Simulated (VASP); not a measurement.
All values below come from PBE0 hybrid, VASP's PBE PAW potentials (set 64) (plane waves; VASP).

The input files of a VASP run:

POSCAR:
```
ZnTe
1.0
  0.0000000000   3.0690600000   3.0690600000
  3.0690600000   0.0000000000   3.0690600000
  3.0690600000   3.0690600000   0.0000000000
Zn Te
1 1
Cart
  3.0690600000   3.0690600000   3.0690600000
  1.5345300000   1.5345300000   1.5345300000
```

INCAR:
```
AEXX  =  0.25
ALGO  =  Normal
EDIFF  =  1E-6
ENCUT  =  345
GGA  =  PE
HFRCUT  =  -1
ISIF  =  2
ISMEAR  =  0
ISYM  =  3
LASPH  =  .TRUE.
LCHARG  =  .FALSE.
LHFCALC  =  .TRUE.
LMAXMIX  =  4
LREAL  =  .FALSE.
LWAVE  =  .FALSE.
NELM  =  100
PREC  =  Accurate
PRECFOCK  =  Fast
SIGMA  =  0.01
SYSTEM  =  ZnTe
```

KPOINTS:
```
kpoints
0
G
  5 5 5
0 0 0
```

POTCAR, in this order: Zn Te (PBE.64 set). Program: vasp_std.

**Question.** What will the output report for the number of irreducible k-points (NKPTS), largest plane-wave count, number of space-group operations, FFT grid (NGX, NGY, NGZ)?

**Answer.** 
The number of irreducible k-points (NKPTS) is 10 and the largest plane-wave count is 869. The number of space-group operations is 24 and the FFT grid (NGX, NGY, NGZ) comes out as 28 × 28 × 28.

The structure comes from a computed database's ZnTe entry; how it stands against other phases isn't given here. The cell was not relaxed at this level. The run is one of a series of settings (ENCUT = 345 against the base run), some of them coarse on purpose.
